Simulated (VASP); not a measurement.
# HfTe2 in VASP: a series of runs

One slab, HfTe2, is run at these levels: PBE, r2SCAN; tasks: single point.

Program: VASP 6.6.1. These are calculated values, not measurements. Logs are shortened: lines on timing, memory, paths and dates and some standing lists are left out, and cuts for length are marked.

## 1. Starting point

The cell holds a slab with vacuum, 3 atoms: a = 4.029 Å, b = 4.029 Å, c = 31.352 Å, α = 90.00°, β = 90.00°, γ = 120.00°.

The cell was built by a generator and needn't be a form met in nature.

## 2. Single point, PBE

Input file INCAR:

```
ALGO     = Normal         # electronic algorithm
DIPOL    = 0.5 0.5 0.287
EDIFF    = 1E-7           # SCF threshold, eV
ENCUT    = 520            # plane-wave cutoff, eV
GGA      = PE             # functional
IDIPOL   = 3            
ISIF     = 2              # what is computed and relaxed
ISMEAR   = -1             # smearing method
LASPH    = True           # aspherical terms in the spheres
LCHARG   = False          # write CHGCAR
LDIPOL   = True         
LREAL    = False          # projectors in reciprocal space
LWAVE    = False          # write WAVECAR
NBANDS   = 18             # bands
NELM     = 100            # most SCF steps
PREC     = Accurate       # precision mode
SIGMA    = 0.02           # smearing width, eV
```

Input file KPOINTS:

```
k-points
0
Gamma
  6 6 1
```

Input file POSCAR:

```
HfTe2
1.0
    4.0291920155      0.0000000000      0.0000000000
   -2.0145960078      3.4893826421      0.0000000000
    0.0000000000      0.0000000000     31.3519144792
Hf Te
1 2
Direct
    0.0000000000      0.0000000000      0.2870638093
    0.3333333333      0.6666666667      0.3420470742
    0.6666666667      0.3333333333      0.2320805445
```

Potentials or basis: VASP PAW PBE potentials, release 64 (Hf_pv, Te).

On the command line:

```console
$ cat potpaw_PBE.64/Hf_pv/POTCAR potpaw_PBE.64/Te/POTCAR > POTCAR
$ mpirun -np 1 vasp_std > vasp.out
```

OUTCAR:

```text
EDIFF = 1E-7
   ENCUT = 520
   GGA = PE
   ISIF = 2
   ISMEAR = -1
   LASPH = True
   LREAL = False
   NELM = 100
   PREC = Accurate

 ion  position               nearest neighbor table
   1  0.000  0.000  0.287-   3 2.90   3 2.90   3 2.90   2 2.90   2 2.90   2 2.90
   2  0.333  0.667  0.342-   1 2.90   1 2.90   1 2.90
   3  0.667  0.333  0.232-   1 2.90   1 2.90   1 2.90

  LATTYP: Found a hexagonal cell.
 ALAT       =     4.0291920155
 C/A-ratio  =     7.7811914544

  Lattice vectors:

 A1 = (   4.0291920155,   0.0000000000,   0.0000000000)
 A2 = (  -2.0145960078,   3.4893826421,   0.0000000000)
 A3 = (   0.0000000000,   0.0000000000,  31.3519144792)

Analysis of symmetry for initial positions (statically):
=====================================================================
 Subroutine PRICEL returns:
 Original cell was already a primitive cell.

 Routine SETGRP: Setting up the symmetry group for a
 hexagonal supercell.

 Subroutine GETGRP returns: Found 12 space group operations
 (whereof  6 operations were pure point group operations)
 out of a pool of 24 trial point group operations.

The static configuration has the point symmetry C_3v.
 The point group associated with its full space group is D_3d.

Analysis of symmetry for dynamics (positions and initial velocities):
=====================================================================
 Subroutine PRICEL returns:
 Original cell was already a primitive cell.

 Routine SETGRP: Setting up the symmetry group for a
 hexagonal supercell.

 Subroutine GETGRP returns: Found 12 space group operations
 (whereof  6 operations were pure point group operations)
 out of a pool of 24 trial point group operations.

The dynamic configuration has the point symmetry C_3v.
 The point group associated with its full space group is D_3d.

 Subroutine INISYM returns: Found 12 space group operations
 (whereof  6 operations are pure point group operations),
 and found     1 'primitive' translations

----------------------------------------------------------------------------------------

                                     Primitive cell

  volume of cell :     440.7889

  direct lattice vectors                    reciprocal lattice vectors
     4.029192015  0.000000000  0.000000000     0.248188718  0.143291823  0.000000000
    -2.014596008  3.489382642  0.000000000     0.000000000  0.286583646  0.000000000
     0.000000000  0.000000000 31.351914479     0.000000000  0.000000000  0.031895979

  length of vectors
     4.029192015  4.029192015 31.351914479     0.286583646  0.286583646  0.031895979

  position of ions in fractional coordinates (direct lattice)
     0.000000000  0.000000000  0.287063809
     0.333333333  0.666666667  0.342047074
     0.666666667  0.333333333  0.232080545

  ion indices of the primitive-cell ions
   primitive index   ion index
                 1           1
                 2           2
                 3           3

----------------------------------------------------------------------------------------

 KPOINTS: k-points

Automatic generation of k-mesh.
 Grid dimensions read from file:
 generate k-points for:    6    6    1

 Generating k-lattice:

  Cartesian coordinates                     Fractional coordinates (reciprocal lattice)
     0.041364786  0.023881971  0.000000000     0.166666667  0.000000000  0.000000000
     0.000000000  0.047763941  0.000000000     0.000000000  0.166666667  0.000000000
     0.000000000  0.000000000  0.031895979     0.000000000  0.000000000  1.000000000

  Length of vectors
     0.047763941  0.047763941  0.031895979

  Shift w.r.t. Gamma in fractional coordinates (k-lattice)
     0.000000000  0.000000000  0.000000000

 Subroutine IBZKPT returns following result:
 ===========================================

 Found      7 irreducible k-points:

 Following reciprocal coordinates:
            Coordinates               Weight
  0.000000  0.000000  0.000000      1.000000
  0.166667  0.000000  0.000000      6.000000
  0.333333  0.000000  0.000000      6.000000
  0.500000  0.000000  0.000000      3.000000
  0.166667  0.166667  0.000000      6.000000
  0.333333  0.166667  0.000000     12.000000
  0.333333  0.333333  0.000000      2.000000
   k-points           NKPTS =      7   k-points in BZ     NKDIM =      7   number of bands    NBANDS=     18
   number of dos      NEDOS =    301   number of ions     NIONS =      3
   total plane-waves  NPLWV = 216000
   dimension x,y,z NGX =    30 NGY =   30 NGZ =  240
   dimension x,y,z NGXF=    60 NGYF=   60 NGZF=  480
   ions per type =               1   2
   NGX,Y,Z   is equivalent  to a cutoff of  12.38, 12.38, 12.73 a.u.
   NGXF,Y,Z  is equivalent  to a cutoff of  24.76, 24.76, 25.45 a.u.
 SYSTEM =  unknown system
   PREC   = accura    normal or accurate (medium, high low for compatibility)
   ISTART =      0    job   : 0-new  1-cont  2-samecut
   ICHARG =      2    charge: 1-file 2-atom 10-const
   ISPIN  =      1    spin polarized calculation?
   LNONCOLLINEAR =      F non collinear calculations
   LSORBIT =      F    spin-orbit coupling
   LASPH  =      T    aspherical Exc in radial PAW
   ENCUT  =  520.0 eV  38.22 Ry    6.18 a.u.   7.49  7.49 58.29*2*pi/ulx,y,z
   NELM   =    100;   NELMIN=  2; NELMDL= -5     # of ELM steps
   EDIFF  = 0.1E-06   stopping-criterion for ELM
   LREAL  =      F    real-space projection
   EDIFFG = 0.1E-05   stopping-criterion for IOM
   NSW    =      0    number of steps for IOM
   IBRION =     -1    ionic relax: 0-MD 1-quasi-New 2-CG
   NFREE  =      0    steps in history (QN), initial steepest desc. (CG)
   ISIF   =      2    stress and relaxation
   ISYM   =      2    0-nonsym 1-usesym 2-fastsym
   POTIM  = 0.5000    time-step for ionic-motion
   TEBEG  =    0.0;   TEEND  =   0.0 temperature during run
   PSTRESS=    0.0 pullay stress
   NELECT =      22.0000    total number of electrons
   NUPDOWN=      -1.0000    fix difference up-down
   EMIN   =  10.00;   EMAX   =-10.00  energy-range for DOS
   EFERMI =   0.00;   METHOD = LEGACY
   ISMEAR =    -1;   SIGMA  =   0.02  broadening in eV -4-tet -1-fermi 0-gaus
   EFERMI_NEDOS =   21; number of points for ismear=-14 and -15
   IALGO  =     38    algorithm
   IMIX   =      4    mixing-type and parameters
     AMIX     =   0.40;   BMIX     =  1.00
     AMIX_MAG =   1.60;   BMIX_MAG =  1.00
  volume/ion in A,a.u.               =     146.93       991.53
  Fermi-wavevector in a.u.,A,eV,Ry     =   0.602752  1.139037  4.943137  0.363310
  Thomas-Fermi vector in A             =   1.655478
   LORBIT       =      0    0 simple, 1 ext, 2 COOP (PROOUT), +10 PAW based schemes
   GGA     = PE    functional components
   LHFCALC =     F    Hartree Fock is set to
   AEXX    =    0.0000 exact exchange contribution
   IVDW    =     0    specifies the selected vdW correction
   LEPSILON=     F    determine dielectric tensor
   LRPA    =     F    only Hartree local field effects (RPA)
 non-spin polarized calculation
  energy-cutoff  :      520.00
  volume of cell :      440.79
 maximum number of plane-waves:     11943
 NGX is ok and might be reduce to    30
   NGX = 15   NGY = 15   NGZ =117

 dipolmoment           0.000000      0.000000     -0.000018 electrons x Angstroem

 number of electron      22.0000001 magnetization

 dipolmoment           0.000000      0.000000      0.000001 electrons x Angstroem

 Free energy of the ion-electron system (eV)
  ---------------------------------------------------
  ext. energy  EPLUGINS =         0.00000000
  ---------------------------------------------------
  free energy    TOTEN  =       -18.63001760 eV

  energy without entropy =      -18.62745017  energy(sigma->0) =      -18.62873389

 E-fermi :  -2.6030     XC(G=0):  -2.3412

 val. band max:       -2.6148704737   @ k =   0.5000   0.0000   0.0000
 cond. band min:      -2.5297202986   @ k =   0.0000   0.0000   0.0000
 fundamental gap:      0.0851501752
 Fermi energy:        -2.6030194112

 k-point     1 :       0.0000    0.0000    0.0000
  band No.  band energies     occupation
      1     -34.3825      2.00000
      2     -34.3825      2.00000
      3     -34.3794      2.00000
      4     -14.5995      2.00000
      5     -13.5521      2.00000
      6      -7.0364      2.00000
      7      -4.9366      2.00000
      8      -4.9366      2.00000
      9      -3.9738      2.00000
     10      -2.5297      0.04993
     11      -2.5297      0.04993
     12      -1.8634      0.00000
     13      -1.8634      0.00000
     14      -1.6248      0.00000
     15       1.0869      0.00000
     16       1.4441      0.00000
     17       1.4441      0.00000
     18       1.6085      0.00000

 k-point     2 :       0.1667    0.0000    0.0000
  band No.  band energies     occupation
      1     -34.3967      2.00000
      2     -34.3857      2.00000
      3     -34.3763      2.00000
      4     -14.3387      2.00000
      5     -13.4781      2.00000
      6      -6.7476      2.00000
      7      -5.6334      2.00000
      8      -4.8624      2.00000
      9      -4.3747      2.00000
     10      -3.5947      2.00000
     11      -3.3368      2.00000
     12      -2.0250      0.00000
     13      -1.0599      0.00000
     14      -0.9038      0.00000
     15       0.4714      0.00000
     16       1.2275      0.00000
     17       1.8310      0.00000
     18       2.1321      0.00000

 k-point     3 :       0.3333    0.0000    0.0000
  band No.  band energies     occupation
      1     -34.4249      2.00000
      2     -34.3922      2.00000
      3     -34.3700      2.00000
      4     -13.7252      2.00000
      5     -13.3125      2.00000
      6      -6.8833      2.00000
      7      -6.1707      2.00000
      8      -5.5504      2.00000
      9      -4.8725      2.00000
     10      -4.0540      2.00000
     11      -3.8538      2.00000
     12      -2.4871      0.00607
     13      -0.6010      0.00000
     14      -0.4071      0.00000
     15       1.0335      0.00000
     16       1.3937      0.00000
     17       1.4491      0.00000
     18       2.5935      0.00000

 k-point     4 :       0.5000    0.0000    0.0000
  band No.  band energies     occupation
      1     -34.4389      2.00000
      2     -34.3955      2.00000
      3     -34.3669      2.00000
      4     -13.3870      2.00000
      5     -13.1731      2.00000
      6      -7.6511      2.00000
      7      -6.2904      2.00000
      8      -5.1914      2.00000
      9      -4.9793      2.00000
     10      -4.4790      2.00000
     11      -3.9095      2.00000
     12      -2.6149      1.28790
     13      -0.4937      0.00000
     14      -0.4744      0.00000
     15       0.9522      0.00000
     16       1.5905      0.00000
     17       1.6897      0.00000
     18       2.4197      0.00000

 k-point     5 :       0.1667    0.1667    0.0000
  band No.  band energies     occupation
      1     -34.4151      2.00000
      2     -34.3934      2.00000
      3     -34.3716      2.00000
      4     -13.8923      2.00000
      5     -13.3603      2.00000
      6      -6.4452      2.00000
      7      -6.1044      2.00000
      8      -5.5093      2.00000
      9      -4.9106      2.00000
     10      -4.4292      2.00000
     11      -3.7202      2.00000
     12      -1.7031      0.00000
     13      -1.1933      0.00000
     14      -0.3349      0.00000
     15       0.4086      0.00000
     16       1.0986      0.00000
     17       2.5849      0.00000
     18       2.8386      0.00000

 k-point     6 :       0.3333    0.1667    0.0000
  band No.  band energies     occupation
      1     -34.4315      2.00000
      2     -34.4029      2.00000
      3     -34.3669      2.00000
      4     -13.3642      2.00000
      5     -13.2120      2.00000
      6      -7.2172      2.00000
      7      -6.2789      2.00000
      8      -5.3374      2.00000
      9      -5.1395      2.00000
     10      -4.9360      2.00000
     11      -4.3960      2.00000
     12      -1.7247      0.00000
     13      -0.7041      0.00000
     14      -0.4889      0.00000
     15       0.6565      0.00000
     16       1.5549      0.00000
     17       2.1635      0.00000
     18       2.9281      0.00000

 k-point     7 :       0.3333    0.3333    0.0000
  band No.  band energies     occupation
      1     -34.4215      2.00000
      2     -34.4215      2.00000
      3     -34.3654      2.00000
      4     -13.1640      2.00000
      5     -13.1640      2.00000
      6      -6.9316      2.00000
      7      -6.3058      2.00000
      8      -6.3058      2.00000
      9      -5.1360      2.00000
     10      -4.8164      2.00000
     11      -4.8164      2.00000
     12      -1.3383      0.00000
     13      -0.6463      0.00000
     14      -0.6463      0.00000
     15       1.0244      0.00000
     16       1.0244      0.00000
     17       2.1381      0.00000
     18       3.7569      0.00000

------------------------ aborting loop because EDIFF is reached ----------------------------------------

 vacuum level on the upper side and lower side of the slab       (xc-potential included)        -0.006        -0.006

  FORCE on cell =-STRESS in cart. coord.  units (eV):
  Direction    XX          YY          ZZ          XY          YZ          ZX
  --------------------------------------------------------------------------------------
  -------------------------------------------------------------------------------------
  Total       -0.4929295     -0.4929295      0.7663789      0.0000000      0.0000000     -0.0000000
  in kB       -1.7916977     -1.7916977      2.7856303      0.0000000      0.0000000     -0.0000000
  external PRESSURE =      -0.2659217 kB  Pullay stress =       0.0000000 kB

 VOLUME and BASIS-vectors are now :
 -----------------------------------------------------------------------------
  energy-cutoff  :      520.00
  volume of cell :      440.79
      direct lattice vectors                 reciprocal lattice vectors
     4.029192015  0.000000000  0.000000000     0.248188718  0.143291823  0.000000000
    -2.014596008  3.489382642  0.000000000     0.000000000  0.286583646  0.000000000
     0.000000000  0.000000000 31.351914479     0.000000000  0.000000000  0.031895979

 POSITION                                       TOTAL-FORCE (eV/Angst)
 -----------------------------------------------------------------------------------
      0.00000      0.00000      9.00000        -0.000000      0.000000      0.000000
     -0.00000      2.32626     10.72383        -0.000000      0.000000      0.223811
      2.01460      1.16313      7.27617         0.000000     -0.000000     -0.223811
 -----------------------------------------------------------------------------------
    total drift:                                0.000000      0.000000     -0.000024

  FREE ENERGIE OF THE ION-ELECTRON SYSTEM (eV)
  ---------------------------------------------------
  free  energy   TOTEN  =       -18.6300176000 eV

  energy  without entropy=      -18.6274501700  energy(sigma->0) =      -18.62873389

 vacuum level on the upper side and lower side of the slab         2.104         2.104
```

It took 3.3 min on 1 thread of Intel Xeon Platinum 8375C at 2.90GHz (Ice Lake), shared host; peak memory 0.5 GiB.

What came out:

```yaml
Free_energy: -18.6300 eV
Largest_force: 0.224 eV/Å
Band_gap_on_the_k_mesh: none (metal or under the smearing width)
```

Forces on the atoms (eV/Å):
```
Hf   0.000  0.000  0.000
Te   0.000  0.000  0.224
Te   0.000  0.000 -0.224
```

Levels at points of the mesh, in eV from the Fermi level:
| k point | band 9 | band 10 | band 11 | band 12 | band 13 | band 14 |
| --- | --- | --- | --- | --- | --- | --- |
| (0.00, 0.00, 0.00) | -1.37 | 0.07 | 0.07 | 0.74 | 0.74 | 0.98 |
| (0.50, 0.00, 0.00) | -2.38 | -1.88 | -1.31 | -0.01 | 2.11 | 2.13 |

(Part 1 of 3 ends here.)
